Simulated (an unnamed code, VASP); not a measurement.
# SiO2 (P4_2/mnm): VASP beside the unnamed code, part 2 of 2

Aim: how closely do two programs agree when they are given the same cell, functional and k mesh? The cell is taken from a series of runs on this material, whose earlier steps may have relaxed, scaled, displaced or heated it; both programs get it as it stands.

VASP 6.6.1 and the unnamed code.

So far: Starting point; the unnamed code: relaxation of cell and atoms, r2SCAN.

### Step 3. VASP: relaxation of cell and atoms, r2SCAN

Level of this step: r2SCAN; plane waves and PAW (Si, O) (VASP).

The same cell, functional and mesh now go to VASP, with its own data sets.

Lines of VASP's logs that name or quote its potential files are left out.

Input file INCAR:

```
SYSTEM = SiO2
PREC = Accurate
ENCUT = 660
EDIFF = 1E-07
NELM = 120
ISMEAR = 0
SIGMA = 0.01
LREAL = .FALSE.
ALGO = Normal
METAGGA = R2SCAN
LASPH = .TRUE.
NBANDS = 22
LORBIT = 11
LWAVE = .FALSE.
LCHARG = .FALSE.
ISIF = 3
IBRION = 2
NSW = 80
EDIFFG = -0.005
GGA_COMPAT = .FALSE.
NELMIN = 4
EFERMI = MIDGAP
LMIXTAU = .TRUE.
KPAR = 2
```

Input file POSCAR:

```
SiO2
1.0
    4.1943470000      0.0000000000      0.0000000000
    0.0000000000      4.1943470000      0.0000000000
    0.0000000000      0.0000000000      2.6785480000
Si O
2 4
Direct
    0.0000000000      0.0000000000      0.0000000000
    0.4999998808      0.4999998808      0.5000000000
    0.3060385800      0.3060385800      0.0000000000
    0.6939614200      0.6939614200      0.0000000000
    0.1939615392      0.8060384608      0.5000000000
    0.8060384608      0.1939615392      0.5000000000
```

Input file KPOINTS:

```
Automatic mesh
0
Gamma
7 7 10
0 0 0
```

PAW data sets: Si and O (PBE family, release 64).

On the command line:

```sh
$ mpirun -np 2 vasp_std
```

Numbers of over 12 decimals in the logs are rounded to 6 here.

Output:

```text
[banner, memory and clock lines left out]
running    2 mpi-ranks, on    1 nodes
 distrk:  each k-point on    1 cores,    2 groups
 distr:  one band on    1 cores,    1 groups

 POSCAR found type information on POSCAR SiO
 POSCAR found :  2 types and       6 ions
|                                                                             |
|               ----> ADVICE to this user running VASP <----                  |
|                                                                             |
|     You enforced a specific xc type in the INCAR file but a different       |
|     [... a line on the potential file left out ...]
|     I HOPE YOU KNOW WHAT YOU ARE DOING!                                     |
|                                                                             |

 LDA part: xc-table for (None), standard interpolation
 POSCAR, INCAR and KPOINTS ok, starting setup
 FFT: planning ... GRIDC
 FFT: planning ... GRID_SOFT
 FFT: planning ... GRID
 WAVECAR not read
 entering main loop
       N       E                     dE             d eps       ncg     rms          rms(c)
DAV:   1     0.163990896049E+03    0.16399E+03   -0.21283E+04  2656   0.175E+03
DAV:   2    -0.643997246134E+02   -0.22839E+03   -0.21799E+03  3472   0.346E+02
DAV:   3    -0.728420677931E+02   -0.84423E+01   -0.84055E+01  3342   0.660E+01
DAV:   4    -0.729021570100E+02   -0.60089E-01   -0.60064E-01  3264   0.636E+00
DAV:   5    -0.729026641258E+02   -0.50712E-03   -0.50708E-03  3294   0.575E-01    0.177E+01
DAV:   6    -0.599189785552E+02    0.12984E+02   -0.94446E+00  3198   0.198E+01    0.971E+00
DAV:   7    -0.584943490583E+02    0.14246E+01   -0.20949E+00  2880   0.133E+01    0.334E+00
DAV:   8    -0.616260339675E+02   -0.31317E+01   -0.10984E+00  2874   0.887E+00    0.190E+00
DAV:   9    -0.584630388035E+02    0.31630E+01   -0.84410E-01  2790   0.682E+00    0.668E-01
DAV:  10    -0.586720207130E+02   -0.20898E+00   -0.55664E-02  3246   0.244E+00    0.461E-01
DAV:  11    -0.587698622715E+02   -0.97842E-01   -0.22061E-02  3030   0.129E+00    0.179E-01
DAV:  12    -0.588135303982E+02   -0.43668E-01   -0.18333E-02  2886   0.161E+00    0.137E-01
DAV:  13    -0.588124937038E+02    0.10367E-02   -0.12582E-03  3078   0.355E-01    0.642E-02
DAV:  14    -0.588131203353E+02   -0.62663E-03   -0.77184E-04  3126   0.225E-01    0.274E-02
DAV:  15    -0.588131829313E+02   -0.62596E-04   -0.97068E-05  3156   0.109E-01    0.120E-02
DAV:  16    -0.588132220446E+02   -0.39113E-04   -0.20810E-05  2994   0.590E-02    0.932E-03
DAV:  17    -0.588132206932E+02    0.13514E-05   -0.30190E-06  3186   0.168E-02    0.442E-03
DAV:  18    -0.588132224851E+02   -0.17919E-05   -0.71335E-07  2988   0.100E-02    0.165E-03
DAV:  19    -0.588132224045E+02    0.80591E-07   -0.12452E-07  2184   0.308E-03
   1 F= -.58813222E+02 E0= -.58813222E+02  d E =-.588132E+02
[...]
2 F= -.58808676E+02 E0= -.58808676E+02  d E =0.454655E-02
[...]
3 F= -.58816771E+02 E0= -.58816771E+02  d E =-.354859E-02
[...]
4 F= -.58816770E+02 E0= -.58816770E+02  d E =-.354762E-02
[...]
5 F= -.58816920E+02 E0= -.58816920E+02  d E =-.149898E-03
[...]
6 F= -.58816921E+02 E0= -.58816921E+02  d E =-.150561E-03
[...]
7 F= -.58816920E+02 E0= -.58816920E+02  d E =-.150353E-03
 curvature:  -0.42 expect dE=-0.187E-04 dE for cont linesearch -0.143E-09
 trial: gam= 0.09039 g(F)=  0.209E-05 g(S)=  0.426E-04 ort =-0.356E-06 (trialstep = 0.867E+00)
 search vector abs. value=  0.477E-04
 bond charge predicted
       N       E                     dE             d eps       ncg     rms          rms(c)
DAV:   1    -0.588169602557E+02   -0.39843E-04   -0.25811E-03  3030   0.419E-01    0.432E-02
DAV:   2    -0.588169421612E+02    0.18094E-04   -0.57958E-05  3198   0.622E-02    0.223E-02
DAV:   3    -0.588169361140E+02    0.60473E-05   -0.15380E-05  3162   0.337E-02    0.571E-03
DAV:   4    -0.588169364271E+02   -0.31310E-06   -0.27029E-06  3018   0.167E-02    0.217E-03
DAV:   5    -0.588169364858E+02   -0.58756E-07   -0.18352E-06  2934   0.149E-02    0.106E-03
DAV:   6    -0.588169355100E+02    0.97586E-06   -0.32808E-07  2594   0.684E-03    0.578E-04
DAV:   7    -0.588169355676E+02   -0.57685E-07   -0.44104E-08  1758   0.234E-03
   8 F= -.58816936E+02 E0= -.58816936E+02  d E =-.151866E-04
 trial-energy change:   -0.000015  1 .order   -0.000014   -0.000039    0.000011
 step:   0.6967(harm=  0.6749)  dis= 0.00001  next Energy=   -58.816937 (dE=-0.163E-04)
 reached required accuracy - stopping structural energy minimisation
```

Hardware: 2 MPI ranks of Intel Xeon Platinum 8259CL at 2.50GHz (Skylake/Cascade Lake), shared host.

OUTCAR, selected parts (step 3):

```text
ion  position               nearest neighbor table
   1  0.000  0.000  0.000-   5 1.77   6 1.77   5 1.77   6 1.77   3 1.82   4 1.82
   2  0.500  0.500  0.500-   3 1.77   3 1.77   4 1.77   4 1.77   5 1.82   6 1.82
   3  0.306  0.306  0.000-   2 1.77   2 1.77   1 1.82
   4  0.694  0.694  0.000-   2 1.77   2 1.77   1 1.82
   5  0.194  0.806  0.500-   1 1.77   1 1.77   2 1.82
   6  0.806  0.194  0.500-   1 1.77   1 1.77   2 1.82

  LATTYP: Found a simple tetragonal cell.
 ALAT       =     4.1943470000
 C/A-ratio  =     0.6386090612

 Subroutine GETGRP returns: Found 16 space group operations
 (whereof  8 operations were pure point group operations)

The static configuration has the point symmetry D_2h.
 The point group associated with its full space group is D_4h.

 Found     60 irreducible k-points:

   k-points           NKPTS =     60   k-points in BZ     NKDIM =     60   number of bands    NBANDS=     22

   dimension x,y,z NGX =    36 NGY =   36 NGZ =   24
   dimension x,y,z NGXF=    72 NGYF=   72 NGZF=   48

   ENCUT  =  660.0 eV  48.51 Ry    6.96 a.u.   8.79  8.79  5.61*2*pi/ulx,y,z

   NELECT =      32.0000    total number of electrons

 k-points in reciprocal lattice and weights: Automatic mesh
   0.00000000  0.00000000  0.00000000       0.002
   0.14285714  0.00000000  0.00000000       0.008
   0.28571429  0.00000000  0.00000000       0.008
   0.42857143  0.00000000  0.00000000       0.008
   0.14285714  0.14285714  0.00000000       0.008
   0.28571429  0.14285714  0.00000000       0.016
   0.42857143  0.14285714  0.00000000       0.016
   0.28571429  0.28571429  0.00000000       0.008
   0.42857143  0.28571429  0.00000000       0.016
[...]
0.42857143  0.28571429  0.50000000       0.016
   0.42857143  0.42857143  0.50000000       0.008

 average (electrostatic) potential at core
       1 -84.3525       2 -84.3526       3 -70.5482       4 -70.5482       5 -70.5482
       6 -70.5482

 E-fermi :  11.0539

 k-point     1 :       0.0000    0.0000    0.0000
  band No.  band energies     occupation
    ...
     12       4.6098      2.00000
     13       5.2786      2.00000
     14       6.9156      2.00000
     15       6.9156      2.00000
     16       7.7996      2.00000
     17      14.3083      0.00000
     18      15.4128      0.00000
     19      17.2435      0.00000
     20      17.2435      0.00000
     21      19.8458      0.00000
    ...

 k-point     2 :       0.1429    0.0000    0.0000
  band No.  band energies     occupation
    ...
     12       4.6580      2.00000
     13       5.3092      2.00000
     14       6.4712      2.00000
     15       6.8780      2.00000
     16       7.6397      2.00000
     17      14.6437      0.00000
     18      15.5988      0.00000
     19      17.2721      0.00000
     20      17.3094      0.00000
     21      20.2206      0.00000
    ...

 k-point     3 :       0.2857    0.0000    0.0000
  band No.  band energies     occupation
    ...
     12       4.7916      2.00000
     13       5.2892      2.00000
     14       5.4101      2.00000
     15       6.7828      2.00000
     16       7.2237      2.00000
     17      15.4202      0.00000
     18      16.0929      0.00000
     19      17.4637      0.00000
     20      17.5335      0.00000
     21      20.4256      0.00000
    ...

  Total       -0.0141532     -0.0141532     -0.0293716      0.0000000      0.0000000      0.0000000
  in kB       -0.4854491     -0.4854491     -1.0074346      0.0000000      0.0000000      0.0000000
  external PRESSURE =      -0.6594443 kB  Pullay stress =       0.0000000 kB

  energy-cutoff  :      660.00
  volume of cell :       46.71
      direct lattice vectors                 reciprocal lattice vectors
     4.180970682 -0.000000000  0.000000000     0.239178907  0.000000000  0.000000000
    -0.000000000  4.180970682  0.000000000     0.000000000  0.239178907  0.000000000
     0.000000000  0.000000000  2.672184320     0.000000000  0.000000000  0.374225682

 POSITION                                       TOTAL-FORCE (eV/Angst)
 -----------------------------------------------------------------------------------
      0.00000      0.00000      0.00000        -0.000000      0.000000      0.000000
      2.09048      2.09048      1.33609        -0.000000      0.000000      0.000000
      1.27898      1.27898      0.00000         0.000107      0.000107      0.000000
      2.90199      2.90199      0.00000        -0.000107     -0.000107      0.000000
      0.81151      3.36947      1.33609        -0.000107      0.000107      0.000000
      3.36947      0.81151      1.33609         0.000107     -0.000107      0.000000
 -----------------------------------------------------------------------------------
    total drift:                               -0.000030     -0.000030      0.000000

  FREE ENERGIE OF THE ION-ELECTRON SYSTEM (eV)
  ---------------------------------------------------
  free  energy   TOTEN  =       -58.8169355676 eV

  energy  without entropy=      -58.8169355676  energy(sigma->0) =      -58.81693557

 reached required accuracy - stopping structural energy minimisation

 total charge
# of ion       s       p       d       tot
------------------------------------------
    1        0.570   0.864   0.000   1.434
    2        0.570   0.864   0.000   1.434
    3        1.552   3.725   0.000   5.277
    4        1.552   3.725   0.000   5.277
    5        1.552   3.725   0.000   5.277
    6        1.552   3.725   0.000   5.277
--------------------------------------------------
tot          7.351  16.626   0.000  23.977

[... 3 further parts left out ...]
```

CONTCAR:

```
SiO2
   1.00000000000000
     4.1809706823055279   -0.0000000000000000    0.0000000000000000
    -0.0000000000000000    4.1809706823055279    0.0000000000000000
     0.0000000000000000    0.0000000000000000    2.6721843196913628
  Si              O
     2     4
Direct
     0.0000000000000000    0.0000000000000000    0.0000000000000000
     0.4999998807999972    0.4999998807999972    0.5000000000000000
     0.3059051814712028    0.3059051814712028    0.0000000000000000
     0.6940948185287973    0.6940948185287973    0.0000000000000000
     0.1940949377287928    0.8059050622712000    0.5000000000000000
     0.8059050622712000    0.1940949377287928    0.5000000000000000
```

The run keeps the 16 symmetry operations of its start, so it cannot find a distortion of lower symmetry.

### Step 4. Differences

Known differences besides the potentials themselves: VASP keeps PBE cores, the unnamed code makes them for the functional; fixed occupations in the unnamed code, narrow Gaussian smearing in VASP; the cutoff is 500 eV in the unnamed code and 660 eV in VASP; the unnamed code adds a Pulay correction to the stress that steers its cell, VASP none. Total energies have different zeros and are not compared.

Both answers:

| quantity | unnamed code | VASP | difference |
| --- | --- | --- | --- |
| volume (Å³) | 46.75 | 46.71 | +0.07 % |
| edge a after relaxation, in the typed setting (Å) | 4.185 | 4.181 | +0.10 % |
| edge c after relaxation, in the typed setting (Å) | 2.669 | 2.672 | -0.13 % |

### Step 5. Results

```yaml
difference_in_edge_c_after_relaxation_in_the_typed_setting_relaxation_of_cell_and_atoms_r2scan: -0.13 %
```

The difference in edge c after relaxation, in the typed setting is -0.13 % (relaxation of cell and atoms, r2SCAN), within the 1.2 % picked in this series as the mark of a large difference, as far as the stopping tolerances let one tell. Such differences can come from data sets, numerical settings and the points named under the comparisons, not from the functional's error against experiment.

[Lines on the potential files, build, host, timing and source positions are cut from VASP's logs without a mark.]

[Logs are printed without paths, hosts, clocks, repeated set-up lines and the standing remarks that a program may print on its own settings, such as how far it seeks lower states.]

[Hosts, paths, dates, database ids (printed as entryN), source tags and the programs' standing remarks are cut or masked in the printed files.]

[VASP runs that did not converge can be left out without a line of their own.]
